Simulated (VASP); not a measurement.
# TiO2 (P4_2/mnm) in VASP: single point with LDA

Aim: the single point of TiO2 with LDA.

All numbers are computed with VASP 6.6.1; they aren't measurements. Logs are shortened: lines on timing, memory, paths and dates and some standing lists are left out, and cuts for length are marked.

## Step 1: The cell of the first run

Symmetry: P4_2/mnm, No. 136, tetragonal system. The conventional cell has a = 4.549 Å, b = 4.549 Å, c = 2.918 Å, α = 90.00°, β = 90.00°, γ = 90.00°. Within 2.6 Å of Ti (site symmetry mmm) lie 6 O at 1.93 to 1.96 Å. O (site symmetry m2m) has 3 Ti at 1.93 to 1.96 Å and 1 O at 2.52 Å within 2.6 Å.

## Step 2: Single point, LDA

File INCAR:

```
SYSTEM = TiO2
  ALGO = Normal
  EDIFF = 1E-6
  ENCUT = 520
  ISIF = 2
  ISMEAR = 0
  LASPH = .True.
  LCHARG = .False.
  LREAL = Auto
  LUSENCCL = .False.
  LWAVE = .False.
  NBANDS = 87
  NELM = 100
  PREC = Accurate
  SIGMA = 0.01
```

File KPOINTS:

```
k-points
0
Gamma
  4 4 2
  0 0 0
```

File POSCAR:

```
TiO2
1.0
    4.5486297276      0.0000000000      0.0000000000
    0.0000000000      4.5486297276      0.0000000000
    0.0000000000      0.0000000000      8.7532989985
Ti O
6 12
Direct
    0.0000000000      0.0000000000      0.0000000000
    0.0000000000      0.0000000000      0.3333333333
    0.0000000000      0.0000000000      0.6666666667
    0.5000000000      0.5000000000      0.1666666667
    0.5000000000      0.5000000000      0.5000000000
    0.5000000000      0.5000000000      0.8333333333
    0.3039479771      0.3039479771      0.0000000000
    0.3039479771      0.3039479771      0.3333333333
    0.3039479771      0.3039479771      0.6666666667
    0.1960520229      0.8039479771      0.1666666667
    0.1960520229      0.8039479771      0.5000000000
    0.1960520229      0.8039479771      0.8333333333
    0.6960520229      0.6960520229      0.0000000000
    0.6960520229      0.6960520229      0.3333333333
    0.6960520229      0.6960520229      0.6666666667
    0.8039479771      0.1960520229      0.1666666667
    0.8039479771      0.1960520229      0.5000000000
    0.8039479771      0.1960520229      0.8333333333
```

Potentials or basis: VASP PAW LDA potentials, release 64 (Ti_sv, O).

Run with:

```sh
> cat potpaw_LDA.64/Ti_sv/POTCAR potpaw_LDA.64/O/POTCAR > POTCAR
> mpirun -np 1 vasp_std > vasp.out
```

OUTCAR:

```text
SYSTEM = TiO2
   EDIFF = 1E-6
   ENCUT = 520
   ISIF = 2
   ISMEAR = 0
   LASPH = .True.
   LREAL = Auto
   NELM = 100
   PREC = Accurate

 ion  position               nearest neighbor table
   1  0.000  0.000  0.000-  10 1.93  12 1.93  16 1.93  18 1.93   7 1.96  13 1.96   2 2.92   3 2.92

   2  0.000  0.000  0.333-  10 1.93  16 1.93  11 1.93  17 1.93   8 1.96  14 1.96   1 2.92   3 2.92

   3  0.000  0.000  0.667-  12 1.93  18 1.93  17 1.93  11 1.93   9 1.96  15 1.96   1 2.92   2 2.92

   4  0.500  0.500  0.167-   8 1.93  14 1.93  13 1.93   7 1.93  10 1.96  16 1.96   5 2.92   6 2.92

   5  0.500  0.500  0.500-   8 1.93   9 1.93  14 1.93  15 1.93  11 1.96  17 1.96   4 2.92   6 2.92

   6  0.500  0.500  0.833-   9 1.93  15 1.93  13 1.93   7 1.93  12 1.96  18 1.96   5 2.92   4 2.92

   7  0.304  0.304  0.000-   4 1.93   6 1.93   1 1.96
   8  0.304  0.304  0.333-   4 1.93   5 1.93   2 1.96
   9  0.304  0.304  0.667-   6 1.93   5 1.93   3 1.96
  10  0.196  0.804  0.167-   2 1.93   1 1.93   4 1.96
  11  0.196  0.804  0.500-   2 1.93   3 1.93   5 1.96
  12  0.196  0.804  0.833-   3 1.93   1 1.93   6 1.96
  13  0.696  0.696  0.000-   4 1.93   6 1.93   1 1.96
  14  0.696  0.696  0.333-   4 1.93   5 1.93   2 1.96
  15  0.696  0.696  0.667-   6 1.93   5 1.93   3 1.96
  16  0.804  0.196  0.167-   2 1.93   1 1.93   4 1.96
  17  0.804  0.196  0.500-   2 1.93   3 1.93   5 1.96
  18  0.804  0.196  0.833-   3 1.93   1 1.93   6 1.96

  LATTYP: Found a simple tetragonal cell.
 ALAT       =     4.5486297276
 C/A-ratio  =     1.9243815221

  Lattice vectors:

 A1 = (   4.5486297276,   0.0000000000,   0.0000000000)
 A2 = (   0.0000000000,   4.5486297276,   0.0000000000)
 A3 = (   0.0000000000,   0.0000000000,   8.7532989985)

Analysis of symmetry for initial positions (statically):
=====================================================================
 Subroutine PRICEL returns following result:

  LATTYP: Found a simple tetragonal cell.
 ALAT       =     4.5486297276
 C/A-ratio  =     0.6414605073

  Lattice vectors:

 A1 = (   4.5486297276,   0.0000000000,   0.0000000000)
 A2 = (   0.0000000000,   4.5486297276,   0.0000000000)
 A3 = (   0.0000000000,   0.0000000000,   2.9177663325)

   3 primitive cells build up your supercell.

 Routine SETGRP: Setting up the symmetry group for a
 simple tetragonal supercell.

 Subroutine GETGRP returns: Found 16 space group operations
 (whereof  8 operations were pure point group operations)
 out of a pool of 16 trial point group operations.

The static configuration has the point symmetry D_2h.
 The point group associated with its full space group is D_4h.

Analysis of symmetry for dynamics (positions and initial velocities):
=====================================================================
 Subroutine PRICEL returns following result:

  LATTYP: Found a simple tetragonal cell.
 ALAT       =     4.5486297276
 C/A-ratio  =     0.6414605073

  Lattice vectors:

 A1 = (   4.5486297276,   0.0000000000,   0.0000000000)
 A2 = (   0.0000000000,   4.5486297276,   0.0000000000)
 A3 = (   0.0000000000,   0.0000000000,   2.9177663325)

   3 primitive cells build up your supercell.

 Routine SETGRP: Setting up the symmetry group for a
 simple tetragonal supercell.

 Subroutine GETGRP returns: Found 16 space group operations
 (whereof  8 operations were pure point group operations)
 out of a pool of 16 trial point group operations.

The dynamic configuration has the point symmetry D_2h.
 The point group associated with its full space group is D_4h.

 Subroutine INISYM returns: Found 16 space group operations
 (whereof  8 operations are pure point group operations),
 and found     3 'primitive' translations

----------------------------------------------------------------------------------------

                                     Primitive cell

  volume of cell :      60.3687

  direct lattice vectors                    reciprocal lattice vectors
     4.548629728  0.000000000  0.000000000     0.219846428  0.000000000  0.000000000
     0.000000000  4.548629728  0.000000000     0.000000000  0.219846428  0.000000000
     0.000000000  0.000000000  2.917766333     0.000000000  0.000000000  0.342727925

  length of vectors
     4.548629728  4.548629728  2.917766333     0.219846428  0.219846428  0.342727925

  position of ions in fractional coordinates (direct lattice)
     0.000000000  0.000000000  0.000000000
     0.500000000  0.500000000  0.500000000
     0.303947977  0.303947977  0.000000000
     0.196052023  0.803947977  0.500000000
     0.696052023  0.696052023  0.000000000
     0.803947977  0.196052023  0.500000000

  ion indices of the primitive-cell ions
   primitive index   ion index
                 1           1
                 2           4
                 3           7
                 4          10
                 5          13
                 6          16

----------------------------------------------------------------------------------------

 KPOINTS: k-points

Automatic generation of k-mesh.
 Grid dimensions read from file:
 generate k-points for:    4    4    2

 Generating k-lattice:

  Cartesian coordinates                     Fractional coordinates (reciprocal lattice)
     0.054961607  0.000000000  0.000000000     0.250000000  0.000000000  0.000000000
     0.000000000  0.054961607  0.000000000     0.000000000  0.250000000  0.000000000
     0.000000000  0.000000000  0.057121321     0.000000000  0.000000000  0.500000000

  Length of vectors
     0.054961607  0.054961607  0.057121321

  Shift w.r.t. Gamma in fractional coordinates (k-lattice)
     0.000000000  0.000000000  0.000000000

 Subroutine IBZKPT returns following result:
 ===========================================

 Found     12 irreducible k-points:

 Following reciprocal coordinates:
            Coordinates               Weight
  0.000000  0.000000  0.000000      1.000000
  0.250000  0.000000  0.000000      4.000000
  0.500000  0.000000  0.000000      2.000000
  0.250000  0.250000  0.000000      4.000000
  0.500000  0.250000  0.000000      4.000000
  0.500000  0.500000  0.000000      1.000000
  0.000000  0.000000  0.500000      1.000000
  0.250000  0.000000  0.500000      4.000000
  0.500000  0.000000  0.500000      2.000000
  0.250000  0.250000  0.500000      4.000000
  0.500000  0.250000  0.500000      4.000000
  0.500000  0.500000  0.500000      1.000000
   k-points           NKPTS =     12   k-points in BZ     NKDIM =     12   number of bands    NBANDS=     87
   number of dos      NEDOS =    301   number of ions     NIONS =     18
   total plane-waves  NPLWV =  90720
   dimension x,y,z NGX =    36 NGY =   36 NGZ =   70
   dimension x,y,z NGXF=    72 NGYF=   72 NGZF=  140
   ions per type =               6  12
   NGX,Y,Z   is equivalent  to a cutoff of  13.16, 13.16, 13.29 a.u.
   NGXF,Y,Z  is equivalent  to a cutoff of  26.31, 26.31, 26.59 a.u.
 SYSTEM =  TiO2
   PREC   = accura    normal or accurate (medium, high low for compatibility)
   ISTART =      0    job   : 0-new  1-cont  2-samecut
   ICHARG =      2    charge: 1-file 2-atom 10-const
   ISPIN  =      1    spin polarized calculation?
   LNONCOLLINEAR =      F non collinear calculations
   LSORBIT =      F    spin-orbit coupling
   LASPH  =      T    aspherical Exc in radial PAW
   ENCUT  =  520.0 eV  38.22 Ry    6.18 a.u.   8.46  8.46 16.28*2*pi/ulx,y,z
   NELM   =    100;   NELMIN=  2; NELMDL= -5     # of ELM steps
   EDIFF  = 0.1E-05   stopping-criterion for ELM
   LREAL  =      T    real-space projection
   EDIFFG = 0.1E-04   stopping-criterion for IOM
   NSW    =      0    number of steps for IOM
   IBRION =     -1    ionic relax: 0-MD 1-quasi-New 2-CG
   NFREE  =      0    steps in history (QN), initial steepest desc. (CG)
   ISIF   =      2    stress and relaxation
   ISYM   =      2    0-nonsym 1-usesym 2-fastsym
   POTIM  = 0.5000    time-step for ionic-motion
   TEBEG  =    0.0;   TEEND  =   0.0 temperature during run
   PSTRESS=    0.0 pullay stress
   NELECT =     144.0000    total number of electrons
   NUPDOWN=      -1.0000    fix difference up-down
   EMIN   =  10.00;   EMAX   =-10.00  energy-range for DOS
   EFERMI =   0.00;   METHOD = LEGACY
   ISMEAR =     0;   SIGMA  =   0.01  broadening in eV -4-tet -1-fermi 0-gaus
   EFERMI_NEDOS =   21; number of points for ismear=-14 and -15
   IALGO  =     38    algorithm
   IMIX   =      4    mixing-type and parameters
     AMIX     =   0.40;   BMIX     =  1.00
     AMIX_MAG =   1.60;   BMIX_MAG =  1.00
  volume/ion in A,a.u.               =      10.06        67.90
  Fermi-wavevector in a.u.,A,eV,Ry     =   1.516648  2.866048 31.296392  2.300220
  Thomas-Fermi vector in A             =   2.626009
   LORBIT       =      0    0 simple, 1 ext, 2 COOP (PROOUT), +10 PAW based schemes
   GGA     = CA    functional components
   LHFCALC =     F    Hartree Fock is set to
   AEXX    =    0.0000 exact exchange contribution
   IVDW    =     0    specifies the selected vdW correction
   LEPSILON=     F    determine dielectric tensor
   LRPA    =     F    only Hartree local field effects (RPA)
 non-spin polarized calculation
 Gauss-broadening in eV      SIGMA  =   0.01
  energy-cutoff  :      520.00
  volume of cell :      181.11
 maximum number of plane-waves:      4913
 NGX is ok and might be reduce to    36
   NGX = 17   NGY = 17   NGZ = 33

 number of electron     144.0000040 magnetization

 Free energy of the ion-electron system (eV)
  ---------------------------------------------------
  ext. energy  EPLUGINS =         0.00000000
  ---------------------------------------------------
  free energy    TOTEN  =      -176.34227265 eV

  energy without entropy =     -176.34227265  energy(sigma->0) =     -176.34227265

 E-fermi :   5.0903     XC(G=0): -12.1702

 val. band max:        4.9158728050   @ k =   0.0000   0.0000   0.0000
 cond. band min:       6.7413558824   @ k =   0.0000   0.0000   0.0000
 fundamental gap:      1.8254830774
 Fermi energy:         5.0903386235

 k-point     1 :       0.0000    0.0000    0.0000
  band No.  band energies     occupation
      1     -51.1667      2.00000
      2     -51.1445      2.00000
      3     -51.1225      2.00000
      4     -51.1225      2.00000
      5     -51.1114      2.00000
      6     -51.1114      2.00000
[... 76 lines left out ...]
     83       8.1576      0.00000
     84       8.4130      0.00000

 k-point     2 :       0.2500    0.0000    0.0000
  band No.  band energies     occupation
      1     -51.1634      2.00000
      2     -51.1478      2.00000
      3     -51.1209      2.00000
      4     -51.1209      2.00000
      5     -51.1130      2.00000
      6     -51.1130      2.00000
[... 859 lines left out ...]
     83       8.2348      0.00000
     84       8.2349      0.00000

 k-point    12 :       0.5000    0.5000    0.5000
  band No.  band energies     occupation
      1     -51.1426      2.00000
      2     -51.1426      2.00000
      3     -51.1426      2.00000
      4     -51.1426      2.00000
      5     -51.1038      2.00000
      6     -51.1038      2.00000
[... 76 lines left out ...]
     83       8.1663      0.00000
     84       8.1663      0.00000
 [bands above 84 left out]

------------------------ aborting loop because EDIFF is reached ----------------------------------------

  FORCE on cell =-STRESS in cart. coord.  units (eV):
  Direction    XX          YY          ZZ          XY          YZ          ZX
  --------------------------------------------------------------------------------------
  -------------------------------------------------------------------------------------
  Total        1.1737957      1.1737957      1.7896449     -0.0000000      0.0000000      0.0000000
  in kB       10.3841315     10.3841315     15.8323187     -0.0000000      0.0000000      0.0000000
  external PRESSURE =      12.2001939 kB  Pullay stress =       0.0000000 kB

 VOLUME and BASIS-vectors are now :
 -----------------------------------------------------------------------------
  energy-cutoff  :      520.00
  volume of cell :      181.11
      direct lattice vectors                 reciprocal lattice vectors
     4.548629728  0.000000000  0.000000000     0.219846428  0.000000000  0.000000000
     0.000000000  4.548629728  0.000000000     0.000000000  0.219846428  0.000000000
     0.000000000  0.000000000  8.753298999     0.000000000  0.000000000  0.114242642

 POSITION                                       TOTAL-FORCE (eV/Angst)
 -----------------------------------------------------------------------------------
      0.00000      0.00000      0.00000        -0.000000     -0.000000      0.000000
      0.00000      0.00000      2.91777        -0.000000     -0.000000     -0.000000
      0.00000      0.00000      5.83553        -0.000000     -0.000000     -0.000000
      2.27431      2.27431      1.45888        -0.000000     -0.000000     -0.000000
      2.27431      2.27431      4.37665        -0.000000     -0.000000      0.000000
      2.27431      2.27431      7.29442        -0.000000     -0.000000     -0.000000
[... 10 lines left out ...]
      3.65686      0.89177      4.37665        -0.023418      0.023418     -0.000000
      3.65686      0.89177      7.29442        -0.023418      0.023418      0.000000
 -----------------------------------------------------------------------------------
    total drift:                                0.000000      0.000000      0.000000

  FREE ENERGIE OF THE ION-ELECTRON SYSTEM (eV)
  ---------------------------------------------------
  free  energy   TOTEN  =      -176.3422726525 eV

  energy  without entropy=     -176.3422726525  energy(sigma->0) =     -176.34227265
```

Run time: 2.1 min. Hardware: 1 × NVIDIA H100 80GB with 1 thread of Intel Xeon Platinum 8481C at 2.70GHz (Sapphire Rapids), shared host; peak memory 1.3 GiB.

Results:

| Property | Result |
| --- | --- |
| Free energy | -176.3423 eV |
| Pressure | 1.2 GPa |
| Largest force | 0.033 eV/Å |
| Band gap on the k mesh | 1.83 eV |

Forces in eV/Å, atoms in the order of the input:
```
Ti   0.000  0.000  0.000
Ti   0.000  0.000  0.000
Ti   0.000  0.000  0.000
Ti   0.000  0.000  0.000
Ti   0.000  0.000  0.000
Ti   0.000  0.000  0.000
O   -0.023 -0.023  0.000
O   -0.023 -0.023  0.000
O   -0.023 -0.023  0.000
O    0.023 -0.023  0.000
O    0.023 -0.023  0.000
O    0.023 -0.023  0.000
O    0.023  0.023  0.000
O    0.023  0.023  0.000
O    0.023  0.023  0.000
O   -0.023  0.023  0.000
O   -0.023  0.023  0.000
O   -0.023  0.023  0.000
```

Levels at points of the mesh, in eV from the valence-band top:
| k point | band 68 | band 69 | band 70 | band 71 | band 72 | band 73 | band 74 | band 75 | band 76 | band 77 |
| --- | --- | --- | --- | --- | --- | --- | --- | --- | --- | --- |
| (0.00, 0.00, 0.00) | -1.08 | -0.69 | -0.47 | -0.47 | 0.00 | 1.83 | 2.11 | 2.37 | 2.37 | 2.42 |
| (0.50, 0.00, 0.00) | -1.08 | -1.08 | -1.08 | -0.79 | -0.79 | 2.27 | 2.27 | 2.27 | 2.27 | 2.54 |
| (0.50, 0.50, 0.00) | -1.11 | -1.00 | -1.00 | -1.00 | -1.00 | 1.87 | 1.87 | 2.55 | 2.55 | 3.01 |
| (0.00, 0.00, 0.50) | -1.03 | -1.03 | -1.03 | -0.18 | -0.18 | 2.25 | 2.25 | 2.38 | 2.38 | 2.46 |
| (0.50, 0.00, 0.50) | -1.11 | -0.74 | -0.74 | -0.74 | -0.74 | 1.86 | 1.86 | 2.72 | 2.72 | 2.72 |
| (0.50, 0.50, 0.50) | -1.45 | -1.39 | -1.39 | -0.68 | -0.68 | 2.36 | 2.36 | 2.36 | 2.36 | 2.62 |

A k mesh can miss the band edges.
